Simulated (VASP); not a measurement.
# YbMg2Bi2 (P1) in VASP: single point with r2SCAN

Aim: the single point of YbMg2Bi2 with r2SCAN.

Program: VASP 6.6.1. These are calculated values, not measurements. Logs are shortened: lines on timing, memory, paths and dates and some standing lists are left out, and cuts for length are marked.

## (1) The cell of the first run

The typed cell holds 5 atoms: a = 4.615 Å, b = 4.640 Å, c = 7.890 Å, α = 87.42°, β = 89.33°, γ = 61.58°.

## (2) Single point, r2SCAN

POSCAR reads:

```
YbMg2Bi2
1.0
    2.3567330000      3.9681190000      0.0282700000
   -2.3804430000      3.9818080000      0.1069670000
   -0.1273150000      0.1263150000      7.8881350000
Yb Bi Mg
1 2 2
Direct
    0.0269470000      0.9593310000      0.0532300000
    0.7165730000      0.6014420000      0.2156340000
    0.3726300000      0.3087000000      0.7792410000
    0.7729590000      0.6052600000      0.6600340000
    0.3217650000      0.3724130000      0.3220950000
```

INCAR.step1 reads:

```
PREC = Accurate
ENCUT = 520
ISMEAR = -1
SIGMA = 0.1
LREAL = False
LASPH = True
NELM = 60
NBANDS = 37
GGA = PE
ALGO = Normal
EDIFF = 1E-4
LWAVE = True
LCHARG = False
```

INCAR.step2 reads:

```
PREC = Accurate
ENCUT = 520
EDIFF = 1E-6
ISMEAR = -1
SIGMA = 0.1
LREAL = False
LASPH = True
NELM = 60
ALGO = Normal
ISIF = 2
LWAVE = False
LCHARG = False
METAGGA = R2SCAN
LMIXTAU = True
NBANDS = 37
ISTART = 1
```

KPOINTS reads:

```
Automatic mesh
0
Gamma
  5 5 3
  0.5 0 0
```

Potentials or basis: VASP PAW PBE potentials, release 64 (Yb, Bi_d, Mg).

The run is started by

```bash
> cat potpaw_PBE.64/Yb/POTCAR potpaw_PBE.64/Bi_d/POTCAR potpaw_PBE.64/Mg/POTCAR > POTCAR
> cp INCAR.step1 INCAR
> mpirun -np 1 vasp_std > vasp.out
> cp INCAR.step2 INCAR
> mpirun -np 1 vasp_std > vasp.out
```

OUTCAR:

```text
PREC = Accurate
   ENCUT = 520
   EDIFF = 1E-6
   ISMEAR = -1
   LREAL = False
   LASPH = True
   NELM = 60
   ISIF = 2
   METAGGA = R2SCAN
   ISTART = 1

 ion  position               nearest neighbor table
   1  0.027  0.959  0.053-   2 2.91   2 2.97   2 3.07   5 3.13   3 3.41   3 3.45   3 3.50   5 3.60
                             5 3.61
   2  0.717  0.601  0.216-   5 2.60   5 2.62   1 2.91   1 2.97   1 3.07   5 3.29   4 3.52
   3  0.373  0.309  0.779-   4 2.60   4 2.91   4 3.07   1 3.41   1 3.45   1 3.50   5 3.61
   4  0.773  0.605  0.660-   3 2.60   3 2.91   3 3.07   5 3.49   2 3.52
   5  0.322  0.372  0.322-   2 2.60   2 2.62   1 3.13   2 3.29   4 3.49   1 3.60   3 3.61   1 3.61

  LATTYP: Found a triclinic cell.
 ALAT       =     4.6152960928
 B/A-ratio  =     2.6461833120
 C/A-ratio  =     2.4687290104
 COS(alpha) =     0.0065590313
 COS(beta)  =     0.6082286425
 COS(gamma) =     0.7633310183

  Lattice vectors:

 A1 = (   2.3567330000,   3.9681190000,   0.0282700000)
 A2 = (   4.5861510000,   8.0625530000,   7.9446750000)
 A3 = (   7.2212240000,   3.8281150000,  -7.9385620000)

Analysis of symmetry for initial positions (statically):
=====================================================================
 Subroutine PRICEL returns:
 Original cell was already a primitive cell.

 Routine SETGRP: Setting up the symmetry group for a
 triclinic supercell.

 Subroutine GETGRP returns: Found  1 space group operations
 (whereof  1 operations were pure point group operations)
 out of a pool of  2 trial point group operations.

The static configuration has the point symmetry C_1 .

Analysis of symmetry for dynamics (positions and initial velocities):
=====================================================================
 Subroutine PRICEL returns:
 Original cell was already a primitive cell.

 Routine SETGRP: Setting up the symmetry group for a
 triclinic supercell.

 Subroutine GETGRP returns: Found  1 space group operations
 (whereof  1 operations were pure point group operations)
 out of a pool of  2 trial point group operations.

The dynamic configuration has the point symmetry C_1 .

 Subroutine INISYM returns: Found  1 space group operations
 (whereof  1 operations are pure point group operations),
 and found     1 'primitive' translations

----------------------------------------------------------------------------------------

                                     Primitive cell

  volume of cell :     148.4531

  direct lattice vectors                    reciprocal lattice vectors
     2.356733000  3.968119000  0.028270000     0.211484554  0.126394419  0.001389384
    -2.380443000  3.981808000  0.106967000    -0.210824143  0.125250556 -0.005408389
    -0.127315000  0.126315000  7.888135000     0.002100948 -0.002151440  0.126841039

  length of vectors
     4.615296093  4.640338971  7.890173532     0.246380186  0.245283044  0.126876680

  position of ions in fractional coordinates (direct lattice)
     0.026947000  0.959331000  0.053230000
     0.716573000  0.601442000  0.215634000
     0.372630000  0.308700000  0.779241000
     0.772959000  0.605260000  0.660034000
     0.321765000  0.372413000  0.322095000

  ion indices of the primitive-cell ions
   primitive index   ion index
                 1           1
                 2           2
                 3           3
                 4           4
                 5           5

----------------------------------------------------------------------------------------

 KPOINTS: Automatic mesh

Automatic generation of k-mesh.
 Grid dimensions read from file:
 generate k-points for:    5    5    3

 Generating k-lattice:

  Cartesian coordinates                     Fractional coordinates (reciprocal lattice)
     0.042296911  0.025278884  0.000277877     0.200000000  0.000000000 -0.000000000
    -0.042164829  0.025050111 -0.001081678    -0.000000000  0.200000000 -0.000000000
     0.000700316 -0.000717147  0.042280346     0.000000000  0.000000000  0.333333333

  Length of vectors
     0.049276037  0.049056609  0.042292227

  Shift w.r.t. Gamma in fractional coordinates (k-lattice)
     0.500000000  0.000000000  0.000000000

 Subroutine IBZKPT returns following result:
 ===========================================

 Found     38 irreducible k-points:

 Following reciprocal coordinates:
            Coordinates               Weight
  0.100000 -0.000000  0.000000      2.000000
  0.300000  0.000000  0.000000      2.000000
  0.500000  0.000000 -0.000000      1.000000
  0.100000  0.200000  0.000000      2.000000
  0.300000  0.200000  0.000000      2.000000
  0.500000  0.200000  0.000000      2.000000
[... 16 lines left out ...]
 -0.100000  0.200000  0.333333      2.000000
  0.100000  0.400000  0.333333      2.000000
 [... further k-points ...]
   k-points           NKPTS =     38   k-points in BZ     NKDIM =     38   number of bands    NBANDS=     37
   number of dos      NEDOS =    301   number of ions     NIONS =      5
   total plane-waves  NPLWV =  77760
   dimension x,y,z NGX =    36 NGY =   36 NGZ =   60
   dimension x,y,z NGXF=    72 NGYF=   72 NGZF=  120
   ions per type =               1   2   2
   NGX,Y,Z   is equivalent  to a cutoff of  12.97, 12.90, 12.64 a.u.
   NGXF,Y,Z  is equivalent  to a cutoff of  25.93, 25.79, 25.28 a.u.
 SYSTEM =  unknown system
   PREC   = accura    normal or accurate (medium, high low for compatibility)
   ISTART =      1    job   : 0-new  1-cont  2-samecut
   ICHARG =      0    charge: 1-file 2-atom 10-const
   ISPIN  =      1    spin polarized calculation?
   LNONCOLLINEAR =      F non collinear calculations
   LSORBIT =      F    spin-orbit coupling
   LASPH  =      T    aspherical Exc in radial PAW
   ENCUT  =  520.0 eV  38.22 Ry    6.18 a.u.   8.58  8.63 14.67*2*pi/ulx,y,z
   NELM   =     60;   NELMIN=  2; NELMDL=  0     # of ELM steps
   EDIFF  = 0.1E-05   stopping-criterion for ELM
   LREAL  =      F    real-space projection
   EDIFFG = 0.1E-04   stopping-criterion for IOM
   NSW    =      0    number of steps for IOM
   IBRION =     -1    ionic relax: 0-MD 1-quasi-New 2-CG
   NFREE  =      0    steps in history (QN), initial steepest desc. (CG)
   ISIF   =      2    stress and relaxation
   ISYM   =      2    0-nonsym 1-usesym 2-fastsym
   POTIM  = 0.5000    time-step for ionic-motion
   TEBEG  =    0.0;   TEEND  =   0.0 temperature during run
   PSTRESS=    0.0 pullay stress
   NELECT =      58.0000    total number of electrons
   NUPDOWN=      -1.0000    fix difference up-down
   EMIN   =  10.00;   EMAX   =-10.00  energy-range for DOS
   EFERMI =   0.00;   METHOD = LEGACY
   ISMEAR =    -1;   SIGMA  =   0.10  broadening in eV -4-tet -1-fermi 0-gaus
   EFERMI_NEDOS =   21; number of points for ismear=-14 and -15
   IALGO  =     38    algorithm
   IMIX   =      4    mixing-type and parameters
     AMIX     =   0.40;   BMIX     =  1.00
     AMIX_MAG =   1.60;   BMIX_MAG =  1.00
  volume/ion in A,a.u.               =      29.69       200.36
  Fermi-wavevector in a.u.,A,eV,Ry     =   1.196799  2.261622 19.487995  1.432327
  Thomas-Fermi vector in A             =   2.332730
   LORBIT       =      0    0 simple, 1 ext, 2 COOP (PROOUT), +10 PAW based schemes
   METAGGA = R2SCAN    functional components
   LHFCALC =     F    Hartree Fock is set to
   AEXX    =    0.0000 exact exchange contribution
   IVDW    =     0    specifies the selected vdW correction
   LEPSILON=     F    determine dielectric tensor
   LRPA    =     F    only Hartree local field effects (RPA)
 non-spin polarized calculation
  energy-cutoff  :      520.00
  volume of cell :      148.45
 maximum number of plane-waves:      4017
 NGX is ok and might be reduce to    36
   NGX = 17   NGY = 17   NGZ = 29

 number of electron      58.0000002 magnetization

 Free energy of the ion-electron system (eV)
  ---------------------------------------------------
  ext. energy  EPLUGINS =         0.00000000
  ---------------------------------------------------
  free energy    TOTEN  =      -162.49215522 eV

  energy without entropy =     -162.44355100  energy(sigma->0) =     -162.46785311

 E-fermi :   4.7903     XC(G=0):  -9.6814

 val. band max:        4.4599723465   @ k =   0.1000  -0.0000   0.0000
 cond. band min:       4.9891126044   @ k =   0.5000  -0.4000   0.3333
 fundamental gap:      0.5291402578
 Fermi energy:         4.7903286446

 k-point     1 :       0.1000   -0.0000    0.0000
  band No.  band energies     occupation
      1     -48.9321      2.00000
      2     -20.8580      2.00000
      3     -20.7977      2.00000
      4     -20.7767      2.00000
      5     -19.1640      2.00000
      6     -19.1356      2.00000
[... 29 lines left out ...]
     36       8.2037      0.00000
     37       8.5563      0.00000

 k-point     2 :       0.3000    0.0000    0.0000
  band No.  band energies     occupation
      1     -48.9319      2.00000
      2     -20.8559      2.00000
      3     -20.7955      2.00000
      4     -20.7751      2.00000
      5     -19.1803      2.00000
      6     -19.1490      2.00000
[... 29 lines left out ...]
     36       8.8633      0.00000
     37       9.1436      0.00000

 k-point     3 :       0.5000    0.0000   -0.0000
  band No.  band energies     occupation
      1     -48.9317      2.00000
      2     -20.8544      2.00000
      3     -20.7916      2.00000
      4     -20.7769      2.00000
      5     -19.1901      2.00000
      6     -19.1564      2.00000
[... 29 lines left out ...]
     36       8.6078      0.00000
     37       9.1811      0.00000
[... 761 lines left out ...]
 k-point    23 :      -0.1000    0.2000    0.3333
  band No.  band energies     occupation
      1     -48.9319      2.00000
      2     -20.8546      2.00000
      3     -20.7942      2.00000
      4     -20.7761      2.00000
      5     -19.1745      2.00000
      6     -19.1453      2.00000
[... 29 lines left out ...]
     36       8.4630      0.00000
     37       9.0483      0.00000

 k-point    24 :       0.1000    0.4000    0.3333
  band No.  band energies     occupation
      1     -48.9318      2.00000
      2     -20.8492      2.00000
      3     -20.7932      2.00000
      4     -20.7754      2.00000
      5     -19.1814      2.00000
      6     -19.1513      2.00000
[... 29 lines left out ...]
     36       8.4328      0.00000
     37       9.2478      0.00000

 [... further k-points ...]

------------------------ aborting loop because EDIFF is reached ----------------------------------------

  FORCE on cell =-STRESS in cart. coord.  units (eV):
  Direction    XX          YY          ZZ          XY          YZ          ZX
  --------------------------------------------------------------------------------------
  -------------------------------------------------------------------------------------
  Total        3.9116722      6.2573673     -0.7767465      2.2638914     -0.9508600      2.2746130
  in kB       42.2166637     67.5325425     -8.3830254     24.4330140    -10.2621424     24.5487266
  external PRESSURE =      33.7887270 kB  Pullay stress =       0.0000000 kB

 VOLUME and BASIS-vectors are now :
 -----------------------------------------------------------------------------
  energy-cutoff  :      520.00
  volume of cell :      148.45
      direct lattice vectors                 reciprocal lattice vectors
     2.356733000  3.968119000  0.028270000     0.211484554  0.126394419  0.001389384
    -2.380443000  3.981808000  0.106967000    -0.210824143  0.125250556 -0.005408389
    -0.127315000  0.126315000  7.888135000     0.002100948 -0.002151440  0.126841039

 POSITION                                       TOTAL-FORCE (eV/Angst)
 -----------------------------------------------------------------------------------
     -2.22690      3.93352      0.52326        -0.017346      0.546134     -2.243768
      0.22962      5.26551      1.78554        -1.396788      0.219156      0.799963
      0.04414      2.80625      6.19031         1.302991      0.520954      0.001758
      0.29684      5.56059      5.29303        -1.382221     -0.645299     -0.335541
     -0.16920      2.80036      2.58966         1.493364     -0.640945      1.777588
 -----------------------------------------------------------------------------------
    total drift:                               -0.001254     -0.002770     -0.007466

  FREE ENERGIE OF THE ION-ELECTRON SYSTEM (eV)
  ---------------------------------------------------
  free  energy   TOTEN  =      -162.4921552202 eV

  energy  without entropy=     -162.4435510025  energy(sigma->0) =     -162.46785311
```

It took 34 min on 1 thread of Intel Xeon Platinum 8259CL at 2.50GHz (Skylake/Cascade Lake), shared host; peak memory 0.45 GiB.

What came out:

```yaml
Free_energy: -162.4922 eV
Pressure: 3.4 GPa
Largest_force: 2.408 eV/Å
Band_gap_on_the_k_mesh: 0.53 eV (least direct gap 0.73 eV)
```

Forces on the atoms (eV/Å):
```
Yb  -0.017  0.546 -2.244
Bi  -1.397  0.219  0.800
Bi   1.303  0.521  0.002
Mg  -1.382 -0.645 -0.336
Mg   1.493 -0.641  1.778
```

Caveat: the stress differs along the axes, from -1 to 7 GPa; the PAW data sets were made with another functional, which shifts forces and pressure a little; spin-orbit coupling is left out, which moves the levels of the heavy elements; a shifted mesh leaves out Γ, where band edges can lie. Spin polarisation is off, so any magnetic state and its effect on volume and gap are missing.
